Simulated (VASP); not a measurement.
# BiN (Fm-3m) in VASP: notebook

Runs on BiN. Level: PBEsol. Tasks: single point.

Program: VASP 6.6.1. These are calculated values, not measurements. Logs are shortened: lines on timing, memory, paths and dates and some standing lists are left out, and cuts for length are marked.

**1. Starting point**

Symmetry: Fm-3m, No. 225, cubic system. The conventional cell has a = 5.082 Å, b = 5.082 Å, c = 5.082 Å, α = 90.00°, β = 90.00°, γ = 90.00°. Bi (site symmetry m-3m) has 6 N at 2.54 Å as nearest neighbours. N (site symmetry m-3m) is surrounded by 6 Bi at 2.54 Å.

The cell was built by a generator and needn't be a form met in nature.

**2. Single point, PBEsol**

The input, INCAR:

```
SYSTEM = BiN
PREC = Accurate ; ENCUT = 520
EDIFF = 1E-6 ; ISMEAR = 0
SIGMA = 0.01 ; LREAL = .False.
LASPH = .True. ; NELM = 100
ALGO = Normal ; ISIF = 2
LWAVE = .False. ; LCHARG = .False.
GGA = PS ; NBANDS = 17
```

The input, KPOINTS:

```
regular mesh
0
Gamma
  12 12 12
  0 0 0
```

The input, POSCAR:

```
BiN
1.0
    0.0000000000      2.5408750705      2.5408750705
    2.5408750705      0.0000000000      2.5408750705
    2.5408750705      2.5408750705      0.0000000000
Bi N
1 1
Direct
    0.0000000000      0.0000000000      0.0000000000
    0.5000000000      0.5000000000      0.5000000000
```

Potentials or basis: VASP PAW PBE potentials, release 64 (Bi_d, N).

Command:

```bash
> cat potpaw_PBE.64/Bi_d/POTCAR potpaw_PBE.64/N/POTCAR > POTCAR
> mpirun -np 1 vasp_std > vasp.out
```

OUTCAR:

```text
SYSTEM = BiN
   PREC = Accurate
   ENCUT = 520
   EDIFF = 1E-6
   ISMEAR = 0
   LREAL = .False.
   LASPH = .True.
   NELM = 100
   ISIF = 2
   GGA = PS

 ion  position               nearest neighbor table
   1  0.000  0.000  0.000-   2 2.54   2 2.54   2 2.54   2 2.54   2 2.54   2 2.54
   2  0.500  0.500  0.500-   1 2.54   1 2.54   1 2.54   1 2.54   1 2.54   1 2.54

  LATTYP: Found a face centered cubic cell.
 ALAT       =     5.0817501410

  Lattice vectors:

 A1 = (   0.0000000000,   2.5408750705,   2.5408750705)
 A2 = (   2.5408750705,   0.0000000000,   2.5408750705)
 A3 = (   2.5408750705,   2.5408750705,   0.0000000000)

Analysis of symmetry for initial positions (statically):
=====================================================================
 Subroutine PRICEL returns:
 Original cell was already a primitive cell.

 Routine SETGRP: Setting up the symmetry group for a
 face centered cubic supercell.

 Subroutine GETGRP returns: Found 48 space group operations
 (whereof 48 operations were pure point group operations)
 out of a pool of 48 trial point group operations.

The static configuration has the point symmetry O_h .

Analysis of symmetry for dynamics (positions and initial velocities):
=====================================================================
 Subroutine PRICEL returns:
 Original cell was already a primitive cell.

 Routine SETGRP: Setting up the symmetry group for a
 face centered cubic supercell.

 Subroutine GETGRP returns: Found 48 space group operations
 (whereof 48 operations were pure point group operations)
 out of a pool of 48 trial point group operations.

The dynamic configuration has the point symmetry O_h .

 Subroutine INISYM returns: Found 48 space group operations
 (whereof 48 operations are pure point group operations),
 and found     1 'primitive' translations

----------------------------------------------------------------------------------------

                                     Primitive cell

  volume of cell :      32.8080

  direct lattice vectors                    reciprocal lattice vectors
     0.000000000  2.540875070  2.540875070    -0.196782599  0.196782599  0.196782599
     2.540875070  0.000000000  2.540875070     0.196782599 -0.196782599  0.196782599
     2.540875070  2.540875070  0.000000000     0.196782599  0.196782599 -0.196782599

  length of vectors
     3.593339985  3.593339985  3.593339985     0.340837459  0.340837459  0.340837459

  position of ions in fractional coordinates (direct lattice)
[... 73 lines left out ...]
   ISPIN  =      1    spin polarized calculation?
   LNONCOLLINEAR =      F non collinear calculations
   LSORBIT =      F    spin-orbit coupling
   LASPH  =      T    aspherical Exc in radial PAW
   ENCUT  =  520.0 eV  38.22 Ry    6.18 a.u.   6.68  6.68  6.68*2*pi/ulx,y,z
   NELM   =    100;   NELMIN=  2; NELMDL= -5     # of ELM steps
   EDIFF  = 0.1E-05   stopping-criterion for ELM
   LREAL  =      F    real-space projection
   EDIFFG = 0.1E-04   stopping-criterion for IOM
   NSW    =      0    number of steps for IOM
   IBRION =     -1    ionic relax: 0-MD 1-quasi-New 2-CG
   NFREE  =      0    steps in history (QN), initial steepest desc. (CG)
   ISIF   =      2    stress and relaxation
   ISYM   =      2    0-nonsym 1-usesym 2-fastsym
   POTIM  = 0.5000    time-step for ionic-motion
   TEBEG  =    0.0;   TEEND  =   0.0 temperature during run
   PSTRESS=    0.0 pullay stress
   NELECT =      20.0000    total number of electrons
   NUPDOWN=      -1.0000    fix difference up-down
   EMIN   =  10.00;   EMAX   =-10.00  energy-range for DOS
   EFERMI =   0.00;   METHOD = LEGACY
   ISMEAR =     0;   SIGMA  =   0.01  broadening in eV -4-tet -1-fermi 0-gaus
   EFERMI_NEDOS =   21; number of points for ismear=-14 and -15
   IALGO  =     38    algorithm
   IMIX   =      4    mixing-type and parameters
     AMIX     =   0.40;   BMIX     =  1.00
     AMIX_MAG =   1.60;   BMIX_MAG =  1.00
  volume/ion in A,a.u.               =      16.40       110.70
  Fermi-wavevector in a.u.,A,eV,Ry     =   1.388113  2.623153 26.216494  1.926858
  Thomas-Fermi vector in A             =   2.512270
   LORBIT       =      0    0 simple, 1 ext, 2 COOP (PROOUT), +10 PAW based schemes
   GGA     = PS    functional components
   LHFCALC =     F    Hartree Fock is set to
   AEXX    =    0.0000 exact exchange contribution
   IVDW    =     0    specifies the selected vdW correction
   LEPSILON=     F    determine dielectric tensor
   LRPA    =     F    only Hartree local field effects (RPA)
 non-spin polarized calculation
 Gauss-broadening in eV      SIGMA  =   0.01
  energy-cutoff  :      520.00
  volume of cell :       32.81
 maximum number of plane-waves:       903
   NGX = 13   NGY = 13   NGZ = 13

 number of electron      19.9999993 magnetization

 Free energy of the ion-electron system (eV)
  ---------------------------------------------------
  ext. energy  EPLUGINS =         0.00000000
  ---------------------------------------------------
  free energy    TOTEN  =       -11.59336716 eV

  energy without entropy =      -11.59336716  energy(sigma->0) =      -11.59336716

 E-fermi :   9.1769     XC(G=0): -11.6149

 val. band max:        9.0803565754   @ k =  -0.2500   0.1667   0.0000
 cond. band min:       9.2718115676   @ k =  -0.4167   0.0833   0.0000
 fundamental gap:      0.1914549921
 Fermi energy:         9.1768597003

 k-point     1 :       0.0000    0.0000    0.0000
  band No.  band energies     occupation
      1     -13.9174      2.00000
      2     -13.9174      2.00000
      3     -13.9174      2.00000
      4     -13.8282      2.00000
      5     -13.8282      2.00000
      6      -7.5861      2.00000
[... 457 lines left out ...]
      4     -13.8127      2.00000
      5     -13.7919      2.00000
      6      -4.6560      2.00000
[... 9 lines left out ...]
     16      22.0594      0.00000
     17      23.9657      0.00000

 [... further k-points ...]
[... 5 lines left out ...]
  --------------------------------------------------------------------------------------
  -------------------------------------------------------------------------------------
  Total        0.0122041      0.0122041      0.0122041      0.0000000      0.0000000      0.0000000
  in kB        0.5959850      0.5959850      0.5959850      0.0000000      0.0000000      0.0000000
  external PRESSURE =       0.5959850 kB  Pullay stress =       0.0000000 kB

 VOLUME and BASIS-vectors are now :
 -----------------------------------------------------------------------------
  energy-cutoff  :      520.00
  volume of cell :       32.81
      direct lattice vectors                 reciprocal lattice vectors
     0.000000000  2.540875070  2.540875070    -0.196782599  0.196782599  0.196782599
     2.540875070  0.000000000  2.540875070     0.196782599 -0.196782599  0.196782599
     2.540875070  2.540875070  0.000000000     0.196782599  0.196782599 -0.196782599

 POSITION                                       TOTAL-FORCE (eV/Angst)
 -----------------------------------------------------------------------------------
      0.00000      0.00000      0.00000        -0.000000     -0.000000     -0.000000
      2.54088      2.54088      2.54088         0.000000      0.000000      0.000000
 -----------------------------------------------------------------------------------
    total drift:                                0.000000      0.000000      0.000000

  FREE ENERGIE OF THE ION-ELECTRON SYSTEM (eV)
  ---------------------------------------------------
  free  energy   TOTEN  =       -11.5933671596 eV

  energy  without entropy=      -11.5933671596  energy(sigma->0) =      -11.59336716
```

OSZICAR:

```text
N       E                     dE             d eps       ncg     rms          rms(c)
DAV:   1     0.161972231801E+03    0.16197E+03   -0.10683E+04  2472   0.146E+03
DAV:   2    -0.152952270745E+01   -0.16350E+03   -0.15763E+03  2762   0.372E+02
DAV:   3    -0.131515814900E+02   -0.11622E+02   -0.11554E+02  2983   0.998E+01
DAV:   4    -0.133997349972E+02   -0.24815E+00   -0.24788E+00  3178   0.150E+01
DAV:   5    -0.134076268037E+02   -0.78918E-02   -0.78911E-02  3435   0.248E+00    0.759E+00
DAV:   6    -0.118557585581E+02    0.15519E+01   -0.15668E+01  3578   0.215E+01    0.414E+00
DAV:   7    -0.116085448216E+02    0.24721E+00   -0.15268E+00  2905   0.656E+00    0.161E+00
DAV:   8    -0.116259340915E+02   -0.17389E-01   -0.36841E-01  2549   0.394E+00    0.192E+00
DAV:   9    -0.115933022450E+02    0.32632E-01   -0.87594E-02  2643   0.169E+00    0.318E-01
DAV:  10    -0.115933865357E+02   -0.84291E-04   -0.18557E-03  3125   0.302E-01    0.152E-01
DAV:  11    -0.115933766577E+02    0.98779E-05   -0.33630E-04  2727   0.915E-02    0.343E-02
DAV:  12    -0.115933677253E+02    0.89324E-05   -0.31033E-05  2877   0.370E-02    0.899E-03
DAV:  13    -0.115933671596E+02    0.56571E-06   -0.93313E-07  1931   0.923E-03
   1 F= -.11593367E+02 E0= -.11593367E+02  d E =-.576039E-43
```

stdout:

```text
POSCAR found type information on POSCAR BiN
 POSCAR found :  2 types and       2 ions
 scaLAPACK will be used
 -----------------------------------------------------------------------------
|                                                                             |
|                                                                             |
|     You enforced a specific xc type in the INCAR file but a different       |
|     I HOPE YOU KNOW WHAT YOU ARE DOING!                                     |
|                                                                             |
 -----------------------------------------------------------------------------

 LDA part: xc-table for (Slater+PW92), standard interpolation
 POSCAR, INCAR and KPOINTS ok, starting setup
 FFT: planning ... GRIDC
 FFT: planning ... GRID_SOFT
 FFT: planning ... GRID
 WAVECAR not read
 entering main loop
```

It took 32 s on 1 thread of Intel Xeon Platinum 8488C (Sapphire Rapids), shared host; peak memory 0.18 GiB.

Results:

* Free energy: -11.5934 eV
* Pressure: 0.1 GPa
* Band gap on the k mesh: 0.19 eV, indirect (least direct gap 0.38 eV)

Levels at points of the mesh, in eV from the valence-band top:
```tsv
k point	band 6	band 7	band 8	band 9	band 10	band 11	band 12	band 13	band 14	band 15
(0.00, 0.00, 0.00)	-16.67	-7.10	-2.28	-2.28	-2.28	6.46	6.46	6.46	8.84	9.49
(0.50, 0.00, 0.00)	-13.94	-11.65	-1.66	-1.66	-0.94	0.78	2.55	2.55	9.08	13.47
(0.50, 0.50, 0.00)	-13.35	-8.86	-7.04	-4.17	-4.17	4.52	4.99	6.04	6.04	14.99
```

Caveat: the PAW data sets were made with another functional, which shifts forces and pressure a little; spin-orbit coupling is left out, which as a rule narrows the gap of such compounds by several tenths of an eV. A k mesh can miss the band edges.

**3. Single point, PBEsol (strain trig of -0.005)**

The input, INCAR:

```
SYSTEM = BiN
  ALGO = Normal
  EDIFF = 1E-6
  ENCUT = 520
  GGA = PS
  ISIF = 2
  ISMEAR = 0
  LASPH = .True.
  LCHARG = .False.
  LREAL = .False.
  LWAVE = .False.
  NBANDS = 17
  NELM = 80
  PREC = Accurate
  SIGMA = 0.01
```

The input, KPOINTS:

```
k-points
0
Gamma
  10 10 10
  0 0 0
```

The input, POSCAR:

```
BiN
1.0
   -0.0254087507      2.5281706951      2.5281706951
    2.5281706951     -0.0254087507      2.5281706951
    2.5281706951      2.5281706951     -0.0254087507
Bi N
1 1
Direct
    0.0000000000      0.0000000000      0.0000000000
    0.5000000000      0.5000000000      0.5000000000
```

Potentials or basis: VASP PAW PBE potentials, release 64 (Bi_d, N).

Command:

```bash
> cat potpaw_PBE.64/Bi_d/POTCAR potpaw_PBE.64/N/POTCAR > POTCAR
> mpirun -np 1 vasp_std > vasp.out
```

It took 48 s on 1 thread of Intel Xeon Platinum 8488C (Sapphire Rapids), shared host; peak memory 0.2 GiB.

It converged, with:

```
Free energy            : -11.5905 eV
Pressure               : 0.1 GPa
Band gap on the k mesh : 0.08 eV, indirect (least direct gap 0.17 eV)
```

Stress tensor (GPa, compression positive):
```
0.07 0.61 0.61
0.61 0.07 0.61
0.61 0.61 0.07
```

Levels at points of the mesh, in eV from the valence-band top:
```
           k point  band 8  band 9  band 10  band 11  band 12  band 13
(0.00, 0.00, 0.00)   -2.31   -2.31    -2.16     6.48     6.48     6.51
(0.50, 0.00, 0.00)   -1.65   -1.60    -0.88     0.82     2.59     2.67
(0.50, 0.50, 0.00)   -7.01   -4.22    -4.08     4.55     5.00     6.05
(0.50, 0.50, 0.50)   -1.68   -1.68    -1.02     0.74     2.44     2.44
```

Caveat: the PAW data sets were made with another functional, which shifts forces and pressure a little; spin-orbit coupling is left out, which as a rule narrows the gap of such compounds by several tenths of an eV. A k mesh can miss the band edges.
